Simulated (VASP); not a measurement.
Set up this calculation in VASP 6.6.1, as the native input.

| Quantity | Value |
| --- | --- |
| Task | single point |
| Functional | PBEsol |
| Potentials or basis | VASP PAW PBE potentials, release 64 (B, N, C, O) |
| Cutoff | 520 eV |
| k mesh | 2 × 2 × 1 |
| Occupations | gaussian, width 0.05 eV |
| Spin | no spin polarisation |
| Dipole correction | no |
| Further INCAR settings | LREAL = Auto; ALGO = Fast; EDIFF = 1e-06; NBANDS = 60 |

The structure of B9CN9O2 lies in POSCAR:

```
B9CN9O2
1.0
    7.5300000000      0.0000000000      0.0000000000
   -3.7650000000      6.5211710000      0.0000000000
    0.0000000000      0.0000000000     11.0000000000
B N C O
9 9 1 2
Direct
    0.0016478900     -0.0077047512      0.0759260000
    0.0016270922      0.3254932281      0.0756578182
    0.0016037789      0.6587815287      0.0759570000
    0.3349257391     -0.0077697702      0.0760016364
    0.3348820532      0.3254969085      0.0758797273
    0.3347484274      0.6586609982      0.0761742727
    0.6684588743     -0.0076012422      0.0761345455
    0.6683021859      0.3255050358      0.0758143636
    0.6683019493      0.6587096091      0.0759834545
    0.2238285515      0.1032900379      0.0758352727
    0.2238168299      0.4366116147      0.0755371818
    0.2238360626      0.7699502129      0.0761003636
    0.5571657221      0.1032799171      0.0759568182
    0.5571750479      0.4366103879      0.0757165455
    0.5571801023      0.7699514397      0.0769492727
    0.8905183702      0.1033135000      0.0754157273
    0.8904963883      0.4366246492      0.0757748182
    0.8904834700      0.7699422389      0.0761022727
    0.6006973385      0.7475795375      0.3902497273
    0.7402432171      0.9145998472      0.3908382727
    0.4612485366      0.5804997293      0.3901770909
```

The cell was built by a generator and needn't be a form met in nature.

One way to write it, as run:

INCAR

```
PREC     = Accurate       # precision mode
ENCUT    = 520            # plane-wave cutoff, eV
EDIFF    = 1E-6           # SCF threshold, eV
ISMEAR   = 0              # smearing method
SIGMA    = 0.05           # smearing width, eV
LREAL    = Auto         
LASPH    = T              # aspherical terms in the spheres
NELM     = 100            # most SCF steps
ALGO     = Fast           # electronic algorithm
ISIF     = 2              # what is computed and relaxed
LWAVE    = F              # write WAVECAR
LCHARG   = T              # write CHGCAR
GGA      = PS             # functional
LELF     = T              # ELF
LVHAR    = T            
NBANDS   = 60             # bands
```

KPOINTS

```
regular mesh
0
Gamma
  2 2 1
```

Potentials or basis: VASP PAW PBE potentials, release 64 (B, N, C, O).

The run is started by

```bash
$ cat potpaw_PBE.64/B/POTCAR potpaw_PBE.64/N/POTCAR potpaw_PBE.64/C/POTCAR potpaw_PBE.64/O/POTCAR > POTCAR
$ mpirun -np 1 vasp_std > vasp.out
```

Results of the run:

```json
{
 "Largest force": "0.692 eV/Å",
 "Band gap on the k mesh": "4.38 eV, direct"
}
```

Caveat: the k mesh is coarse (spacing up to 0.48 Å⁻¹), so the values aren't converged; the standard files for N, O and F lose accuracy on very short bonds; the PAW data sets were made with another functional, which shifts forces and pressure a little.

Wall time 3 min on 1 thread of AMD EPYC 9R45 (Zen 5) (shared host), peak memory 0.57 GiB.
